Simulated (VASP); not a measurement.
# Cd2SeO (R3m) in VASP: single point with r2SCAN

Aim: the single point of Cd2SeO with r2SCAN.

All numbers are computed with VASP 6.6.1; they aren't measurements. Logs are shortened: lines on timing, memory, paths and dates and some standing lists are left out, and cuts for length are marked.

### Step 1. The cell of the first run

Symmetry: R3m, No. 160, trigonal system. Conventional cell: a = 3.915 Å, b = 3.915 Å, c = 19.782 Å, α = 90.00°, β = 90.00°, γ = 120.00°. Within 2.9 Å of O (site symmetry 3m) lie 4 Cd at 2.17 to 2.32 Å. Se (site symmetry 3m) has 4 Cd at 2.58 to 2.64 Å within 3.4 Å. Within 3.1 Å of Cd (site symmetry 3m) lie 3 O at 2.32 Å and 1 Se at 2.64 Å. Cd (site symmetry 3m) has 1 O at 2.17 Å and 3 Se at 2.58 Å within 2.9 Å.

### Step 2. Single point, r2SCAN

File POSCAR:

```
Cd2SeO
1.0
    1.9576243215      1.1302349290      6.5940102084
   -1.9576243215      1.1302349290      6.5940102084
    0.0000000000     -2.2604698580      6.5940102084
O Se Cd
1 1 2
Direct
   -0.0012725003     -0.0012725003     -0.0012725003
    0.5047071719      0.5047071719      0.5047071719
    0.6379905754      0.6379905754      0.6379905754
    0.1085747531      0.1085747531      0.1085747531
```

File INCAR.step1:

```
PREC = Accurate
ENCUT = 660
ISMEAR = -1
SIGMA = 0.02
LREAL = False
LASPH = True
NELM = 120
NBANDS = 26
GGA = PE
ALGO = Normal
EDIFF = 1E-5
LWAVE = True
LCHARG = False
GGA_COMPAT = False
```

File INCAR.step2:

```
PREC = Accurate
ENCUT = 660
EDIFF = 1E-6
ISMEAR = -1
SIGMA = 0.02
LREAL = False
LASPH = True
NELM = 120
ALGO = Normal
ISIF = 2
LWAVE = False
LCHARG = False
METAGGA = R2SCAN
LMIXTAU = True
NBANDS = 26
ISTART = 1
GGA_COMPAT = False
```

File KPOINTS:

```
regular mesh
0
Gamma
  8 8 8
```

Potentials or basis: VASP PAW PBE potentials, release 64 (O, Se, Cd).

Command:

```bash
> cat potpaw_PBE.64/O/POTCAR potpaw_PBE.64/Se/POTCAR potpaw_PBE.64/Cd/POTCAR > POTCAR
> cp INCAR.step1 INCAR
> mpirun -np 1 vasp_std > vasp.out
> cp INCAR.step2 INCAR
> mpirun -np 1 vasp_std > vasp.out
```

OUTCAR:

```text
PREC = Accurate
   ENCUT = 660
   EDIFF = 1E-6
   ISMEAR = -1
   LREAL = False
   LASPH = True
   NELM = 120
   ISIF = 2
   METAGGA = R2SCAN
   ISTART = 1

 ion  position               nearest neighbor table
   1  0.999  0.999  0.999-   4 2.17   3 2.32   3 2.32   3 2.32
   2  0.505  0.505  0.505-   4 2.58   4 2.58   4 2.58   3 2.64
   3  0.638  0.638  0.638-   1 2.32   1 2.32   1 2.32   2 2.64   4 3.53   4 3.53   4 3.53
   4  0.109  0.109  0.109-   1 2.17   2 2.58   2 2.58   2 2.58   3 3.53   3 3.53   3 3.53

  LATTYP: Found a trigonal (rhomboedric) cell.
 ALAT       =     6.9707025907
 COS(alpha) =     0.8422622679

  Lattice vectors:

 A1 = (   1.9576243215,   1.1302349290,   6.5940102084)
 A2 = (  -1.9576243215,   1.1302349290,   6.5940102084)
 A3 = (   0.0000000000,  -2.2604698580,   6.5940102084)

Analysis of symmetry for initial positions (statically):
=====================================================================
 Subroutine PRICEL returns:
 Original cell was already a primitive cell.

 Routine SETGRP: Setting up the symmetry group for a
 trigonal (rhombohedral) supercell.

 Subroutine GETGRP returns: Found  6 space group operations
 (whereof  6 operations were pure point group operations)
 out of a pool of 12 trial point group operations.

The static configuration has the point symmetry C_3v.

Analysis of symmetry for dynamics (positions and initial velocities):
=====================================================================
 Subroutine PRICEL returns:
 Original cell was already a primitive cell.

 Routine SETGRP: Setting up the symmetry group for a
 trigonal (rhombohedral) supercell.

 Subroutine GETGRP returns: Found  6 space group operations
 (whereof  6 operations were pure point group operations)
 out of a pool of 12 trial point group operations.

The dynamic configuration has the point symmetry C_3v.

 Subroutine INISYM returns: Found  6 space group operations
 (whereof  6 operations are pure point group operations),
 and found     1 'primitive' translations

----------------------------------------------------------------------------------------

                                     Primitive cell

  volume of cell :      87.5385

  direct lattice vectors                    reciprocal lattice vectors
     1.957624321  1.130234929  6.594010208     0.255411620  0.147461968  0.050550928
    -1.957624321  1.130234929  6.594010208    -0.255411620  0.147461968  0.050550928
     0.000000000 -2.260469858  6.594010208     0.000000000 -0.294923936  0.050550928

  length of vectors
     6.970702591  6.970702591  6.970702591     0.299224872  0.299224872  0.299224872

  position of ions in fractional coordinates (direct lattice)
     0.998727500  0.998727500  0.998727500
     0.504707172  0.504707172  0.504707172
     0.637990575  0.637990575  0.637990575
     0.108574753  0.108574753  0.108574753

  ion indices of the primitive-cell ions
   primitive index   ion index
                 1           1
                 2           2
                 3           3
                 4           4

----------------------------------------------------------------------------------------

 KPOINTS: regular mesh

Automatic generation of k-mesh.
 Grid dimensions read from file:
 generate k-points for:    8    8    8

 Generating k-lattice:

  Cartesian coordinates                     Fractional coordinates (reciprocal lattice)
     0.031926453  0.018432746  0.006318866     0.125000000  0.000000000  0.000000000
    -0.031926453  0.018432746  0.006318866     0.000000000  0.125000000  0.000000000
     0.000000000 -0.036865492  0.006318866     0.000000000  0.000000000  0.125000000

  Length of vectors
     0.037403109  0.037403109  0.037403109

  Shift w.r.t. Gamma in fractional coordinates (k-lattice)
     0.000000000  0.000000000  0.000000000

 Subroutine IBZKPT returns following result:
 ===========================================

 Found     65 irreducible k-points:

 Following reciprocal coordinates:
            Coordinates               Weight
  0.000000  0.000000  0.000000      1.000000
  0.125000  0.000000  0.000000      6.000000
  0.250000  0.000000  0.000000      6.000000
  0.375000  0.000000  0.000000      6.000000
  0.500000  0.000000  0.000000      3.000000
  0.125000  0.125000  0.000000      6.000000
[... 16 lines left out ...]
  0.250000  0.125000  0.125000      6.000000
  0.375000  0.125000  0.125000      6.000000
 [... further k-points ...]
   k-points           NKPTS =     65   k-points in BZ     NKDIM =     65   number of bands    NBANDS=     26
   number of dos      NEDOS =    301   number of ions     NIONS =      4
   total plane-waves  NPLWV = 216000
   dimension x,y,z NGX =    60 NGY =   60 NGZ =   60
   dimension x,y,z NGXF=   120 NGYF=  120 NGZF=  120
   ions per type =               1   1   2
   NGX,Y,Z   is equivalent  to a cutoff of  14.31, 14.31, 14.31 a.u.
   NGXF,Y,Z  is equivalent  to a cutoff of  28.62, 28.62, 28.62 a.u.
 SYSTEM =  unknown system
   PREC   = accura    normal or accurate (medium, high low for compatibility)
   ISTART =      1    job   : 0-new  1-cont  2-samecut
   ICHARG =      0    charge: 1-file 2-atom 10-const
   ISPIN  =      1    spin polarized calculation?
   LNONCOLLINEAR =      F non collinear calculations
   LSORBIT =      F    spin-orbit coupling
   LASPH  =      T    aspherical Exc in radial PAW
   ENCUT  =  660.0 eV  48.51 Ry    6.96 a.u.  14.60 14.60 14.60*2*pi/ulx,y,z
   NELM   =    120;   NELMIN=  2; NELMDL=  0     # of ELM steps
   EDIFF  = 0.1E-05   stopping-criterion for ELM
   LREAL  =      F    real-space projection
   EDIFFG = 0.1E-04   stopping-criterion for IOM
   NSW    =      0    number of steps for IOM
   IBRION =     -1    ionic relax: 0-MD 1-quasi-New 2-CG
   NFREE  =      0    steps in history (QN), initial steepest desc. (CG)
   ISIF   =      2    stress and relaxation
   ISYM   =      2    0-nonsym 1-usesym 2-fastsym
   POTIM  = 0.5000    time-step for ionic-motion
   TEBEG  =    0.0;   TEEND  =   0.0 temperature during run
   PSTRESS=    0.0 pullay stress
   NELECT =      36.0000    total number of electrons
   NUPDOWN=      -1.0000    fix difference up-down
   EMIN   =  10.00;   EMAX   =-10.00  energy-range for DOS
   EFERMI =   0.00;   METHOD = LEGACY
   ISMEAR =    -1;   SIGMA  =   0.02  broadening in eV -4-tet -1-fermi 0-gaus
   EFERMI_NEDOS =   21; number of points for ismear=-14 and -15
   IALGO  =     38    algorithm
   IMIX   =      4    mixing-type and parameters
     AMIX     =   0.40;   BMIX     =  1.00
     AMIX_MAG =   1.60;   BMIX_MAG =  1.00
  volume/ion in A,a.u.               =      21.88       147.68
  Fermi-wavevector in a.u.,A,eV,Ry     =   1.217426  2.300602 20.165560  1.482127
  Thomas-Fermi vector in A             =   2.352747
   LORBIT       =      0    0 simple, 1 ext, 2 COOP (PROOUT), +10 PAW based schemes
   METAGGA = R2SCAN    functional components
   LHFCALC =     F    Hartree Fock is set to
   AEXX    =    0.0000 exact exchange contribution
   IVDW    =     0    specifies the selected vdW correction
   LEPSILON=     F    determine dielectric tensor
   LRPA    =     F    only Hartree local field effects (RPA)
 non-spin polarized calculation
  energy-cutoff  :      660.00
  volume of cell :       87.54
 maximum number of plane-waves:      3394
 NGX is ok and might be reduce to    60
   NGX = 29   NGY = 29   NGZ = 29

 number of electron      36.0000000 magnetization

 Free energy of the ion-electron system (eV)
  ---------------------------------------------------
  ext. energy  EPLUGINS =         0.00000000
  ---------------------------------------------------
  free energy    TOTEN  =       -63.69858939 eV

  energy without entropy =      -63.69797940  energy(sigma->0) =      -63.69828439

 E-fermi :   1.3232     XC(G=0): -10.0382

 val. band max:        1.3162824819   @ k =   0.0000   0.0000   0.0000
 cond. band min:       1.4050026209   @ k =   0.1250   0.0000   0.0000
 fundamental gap:      0.0887201390
 Fermi energy:         1.3231625636

 k-point     1 :       0.0000    0.0000    0.0000
  band No.  band energies     occupation
      1     -17.3553      2.00000
      2     -12.1473      2.00000
      3      -7.3179      2.00000
      4      -7.3179      2.00000
      5      -7.2962      2.00000
      6      -7.1193      2.00000
[... 18 lines left out ...]
     25      10.2772      0.00000
     26      10.2772      0.00000

 k-point     2 :       0.1250    0.0000    0.0000
  band No.  band energies     occupation
      1     -17.3408      2.00000
      2     -12.0828      2.00000
      3      -7.3062      2.00000
      4      -7.2876      2.00000
      5      -7.2710      2.00000
      6      -7.0991      2.00000
[... 18 lines left out ...]
     25       9.7852      0.00000
     26      10.4433      0.00000

 k-point     3 :       0.2500    0.0000    0.0000
  band No.  band energies     occupation
      1     -17.3061      2.00000
      2     -11.9230      2.00000
      3      -7.3014      2.00000
      4      -7.2174      2.00000
      5      -7.1572      2.00000
      6      -7.0568      2.00000
[... 18 lines left out ...]
     25       9.8465      0.00000
     26      11.2613      0.00000

 k-point     4 :       0.3750    0.0000    0.0000
  band No.  band energies     occupation
      1     -17.2717      2.00000
      2     -11.7575      2.00000
      3      -7.2835      2.00000
      4      -7.1527      2.00000
      5      -7.0960      2.00000
      6      -6.9696      2.00000
[... 18 lines left out ...]
     25      10.1611      0.00000
     26      11.3719      0.00000
[... 496 lines left out ...]
      1     -17.3550      2.00000
      2     -12.1462      2.00000
      3      -7.3128      2.00000
      4      -7.3128      2.00000
      5      -7.2888      2.00000
      6      -7.1191      2.00000
[... 18 lines left out ...]
     25      10.3412      0.00000
     26      10.3412      0.00000

 k-point    23 :       0.2500    0.1250    0.1250
  band No.  band energies     occupation
      1     -17.3403      2.00000
      2     -12.0812      2.00000
      3      -7.2926      2.00000
      4      -7.2739      2.00000
      5      -7.2722      2.00000
      6      -7.0946      2.00000
[... 18 lines left out ...]
     25      10.3969      0.00000
     26      10.5379      0.00000

 k-point    24 :       0.3750    0.1250    0.1250
  band No.  band energies     occupation
      1     -17.3056      2.00000
      2     -11.9212      2.00000
      3      -7.2822      2.00000
      4      -7.1972      2.00000
      5      -7.1781      2.00000
      6      -7.0471      2.00000
[... 18 lines left out ...]
     25      10.3781      0.00000
     26      11.1806      0.00000

 [... further k-points ...]

------------------------ aborting loop because EDIFF is reached ----------------------------------------

  FORCE on cell =-STRESS in cart. coord.  units (eV):
  Direction    XX          YY          ZZ          XY          YZ          ZX
  --------------------------------------------------------------------------------------
  -------------------------------------------------------------------------------------
  Total        0.2439892      0.2439892      0.3548273     -0.0000000     -0.0000000      0.0000000
  in kB        4.4656254      4.4656254      6.4942452     -0.0000000     -0.0000000      0.0000000
  external PRESSURE =       5.1418320 kB  Pullay stress =       0.0000000 kB

 VOLUME and BASIS-vectors are now :
 -----------------------------------------------------------------------------
  energy-cutoff  :      660.00
  volume of cell :       87.54
      direct lattice vectors                 reciprocal lattice vectors
     1.957624321  1.130234929  6.594010208     0.255411620  0.147461968  0.050550928
    -1.957624321  1.130234929  6.594010208    -0.255411620  0.147461968  0.050550928
     0.000000000 -2.260469858  6.594010208     0.000000000 -0.294923936  0.050550928

 POSITION                                       TOTAL-FORCE (eV/Angst)
 -----------------------------------------------------------------------------------
      0.00000      0.00000     19.75686         0.000000      0.000000     -0.065241
      0.00000      0.00000      9.98413         0.000000      0.000000      0.020020
      0.00000      0.00000     12.62075         0.000000      0.000000     -0.019358
      0.00000      0.00000      2.14783         0.000000      0.000000      0.064579
 -----------------------------------------------------------------------------------
    total drift:                                0.000000     -0.000000     -0.000805

  FREE ENERGIE OF THE ION-ELECTRON SYSTEM (eV)
  ---------------------------------------------------
  free  energy   TOTEN  =       -63.6985893867 eV

  energy  without entropy=      -63.6979793986  energy(sigma->0) =      -63.69828439
```

It took 81 min on 1 thread of Oxide Virtual Turin-like, shared host; peak memory 0.65 GiB.

Results:

| Property | Result |
| --- | --- |
| Free energy | -63.6986 eV |
| Pressure | 0.5 GPa |
| Largest force | 0.065 eV/Å |
| Band gap on the k mesh | zero (bands 18 and 19 overlap by 0.01 eV) |

Forces in eV/Å, atoms in the order of the input:
```
O    0.000  0.000 -0.065
Se   0.000  0.000  0.020
Cd   0.000  0.000 -0.019
Cd   0.000  0.000  0.065
```

Caveat: semilocal functionals underestimate gaps, and a narrow one can read as zero; the PAW data sets were made with another functional, which shifts forces and pressure a little.

The gap in the log of VASP goes by the Fermi energy; the results here count the filled bands.